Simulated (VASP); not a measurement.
Method: AM05 GGA, VASP's PBE PAW potentials (set 64) (plane waves; VASP 6.6.1).

VASP ran on this input.

**POSCAR**
```
Mg2Ge
3.1831270
  0.0000000000   0.9999999238   0.9999999238
  0.9999999238   0.0000000000   0.9999999238
  0.9999999238   0.9999999238   0.0000000000
Mg Ge
2 1
Cart
  0.4999999619   0.4999999619   0.4999999619
  1.4999998858   1.4999998858   1.4999998858
  0.0000000000   0.0000000000   0.0000000000
```

**INCAR**
```
! general
SYSTEM  = Mg2Ge
PREC    = Accurate
ENCUT   = 520   ! plane-wave cut-off (eV)
LREAL   = .False.
LASPH   = .True.   ! aspherical one-centre terms

! electronic loop
EDIFF   = 1E-7   ! SCF stop (eV)
NELM    = 100   ! most electronic steps
ALGO    = Normal
LMAXMIX = 4

! smearing
ISMEAR  = -5   ! tetrahedra, Bloechl

! functional
GGA     = AM

! ions
ISIF    = 2   ! forces and stress, cell fixed

! output
LWAVE   = .False.
LCHARG  = .True.
LORBIT  = 11   ! lm-projected
NEDOS   = 601   ! DOS grid

! other
LEFG    = .True.
```

### KPOINTS
```
Automatic mesh
0
Gamma
7 7 7
0 0 0
```

POTCAR, in this order: Mg Ge_d (PBE.64 set). Program: vasp_std.

The run wrote:

File OSZICAR:
```
       N       E                     dE             d eps       ncg     rms          rms(c)
DAV:   1     0.783186382107E+02    0.78319E+02   -0.92242E+03   560   0.231E+03
DAV:   2     0.186804571290E+00   -0.78132E+02   -0.75863E+02   575   0.432E+02
DAV:   3    -0.892875947444E+01   -0.91156E+01   -0.90921E+01   650   0.984E+01
DAV:   4    -0.918095162169E+01   -0.25219E+00   -0.25210E+00   595   0.174E+01
DAV:   5    -0.918699680326E+01   -0.60452E-02   -0.60451E-02   679   0.281E+00    0.328E+00
DAV:   6    -0.876768406121E+01    0.41931E+00   -0.55231E-01   635   0.391E+00    0.170E+00
DAV:   7    -0.867644961469E+01    0.91234E-01   -0.28420E-01   645   0.384E+00    0.517E-01
DAV:   8    -0.867618930203E+01    0.26031E-03   -0.17146E-02   635   0.222E+00    0.119E-01
DAV:   9    -0.867614070378E+01    0.48598E-04   -0.13746E-03   635   0.718E-01    0.265E-02
DAV:  10    -0.867618395687E+01   -0.43253E-04   -0.81365E-05   580   0.725E-02    0.114E-02
DAV:  11    -0.867620188749E+01   -0.17931E-04   -0.36614E-05   565   0.526E-02    0.347E-03
DAV:  12    -0.867620182493E+01    0.62560E-07   -0.19401E-06   660   0.157E-02    0.125E-03
DAV:  13    -0.867620184975E+01   -0.24828E-07   -0.40758E-07   550   0.429E-03
   1 F= -.86762018E+01 E0= -.86762018E+01  d E =0.000000E+00
```

File OUTCAR:
```
------------------------ aborting loop because EDIFF is reached ----------------------------------------
  FORCE on cell =-STRESS in cart. coord.  units (eV):
  Direction    XX          YY          ZZ          XY          YZ          ZX
  --------------------------------------------------------------------------------------
  Total       -0.0087542     -0.0087542     -0.0087542     -0.0000000     -0.0000000      0.0000000
  in kB       -0.2174386     -0.2174386     -0.2174386     -0.0000000     -0.0000000      0.0000000
  external PRESSURE =      -0.2174386 kB  Pullay stress =       0.0000000 kB
  volume of cell :       64.50
      direct lattice vectors                 reciprocal lattice vectors
     0.000000000  3.183126758  3.183126758    -0.157078256  0.157078256  0.157078256
     3.183126758  0.000000000  3.183126758     0.157078256 -0.157078256  0.157078256
     3.183126758  3.183126758  0.000000000     0.157078256  0.157078256 -0.157078256
  FREE ENERGIE OF THE ION-ELECTRON SYSTEM (eV)
  ---------------------------------------------------
  free  energy   TOTEN  =        -8.6762018498 eV

  energy  without entropy=       -8.6762018498  energy(sigma->0) =       -8.67620185

 total charge

# of ion       s       p       d       tot
------------------------------------------
    1        0.179   0.139   0.024   0.342
    2        0.179   0.139   0.024   0.342
    3        1.115   1.377   9.963  12.454
--------------------------------------------------
tot          1.474   1.655  10.010  13.139

 Electric field gradients after diagonalization (V/A^2)
 (convention: |V_zz| > |V_xx| > |V_yy|)
----------------------------------------------------------------------
 ion       V_xx      V_yy      V_zz     asymmetry (V_yy - V_xx)/ V_zz
----------------------------------------------------------------------
   1       0.000     0.000    -0.000       0.000
   2       0.000     0.000    -0.000       0.000
   3       0.003     0.003    -0.007       0.000
```
(Selected blocks of OUTCAR.)

**OUTCAR**
```
 val. band max:        3.5369437471   @ k =   0.0000   0.0000   0.0000

 cond. band min:       3.7440499938   @ k =   0.4286   0.4286   0.0000


 Fermi energy:         3.5574106826

 k-point     1 :       0.0000    0.0000    0.0000
  band No.  band energies     occupation
      1     -20.1866      2.00000
      2     -20.1866      2.00000
      3     -20.1866      2.00000
      4     -20.1683      2.00000
      5     -20.1683      2.00000
      6      -6.2483      2.00000
      7       3.5369      2.00000
      8       3.5369      2.00000
      9       3.5369      2.00000
     10       4.5805      0.00000
     11       6.3537      0.00000
     12       6.3537      0.00000
     13       6.3537      0.00000

 k-point     2 :       0.1429    0.0000    0.0000
  band No.  band energies     occupation
      1     -20.1866      2.00000
      2     -20.1864      2.00000
      3     -20.1864      2.00000
      4     -20.1682      2.00000
      5     -20.1682      2.00000
      6      -6.0783      2.00000
      7       1.9335      2.00000
      8       3.3381      2.00000
      9       3.3381      2.00000
     10       5.1919      0.00000
     11       6.6935      0.00000
     12       6.6935      0.00000
     13       7.0401      0.00000

 k-point     3 :       0.2857    0.0000    0.0000
  band No.  band energies     occupation
      1     -20.1865      2.00000
      2     -20.1859      2.00000
      3     -20.1859      2.00000
      4     -20.1681      2.00000
      5     -20.1681      2.00000
      6      -5.6160      2.00000
      7       0.0867      2.00000
      8       3.0150      2.00000
      9       3.0150      2.00000
     10       4.8671      0.00000
     11       6.6925      0.00000
     12       6.6925      0.00000
     13       8.5870      0.00000

 k-point     4 :       0.4286    0.0000    0.0000
  band No.  band energies     occupation
      1     -20.1864      2.00000
      2     -20.1855      2.00000
      3     -20.1855      2.00000
...
```

The compound is Mg2Ge in the antifluorite structure. It was relaxed first.
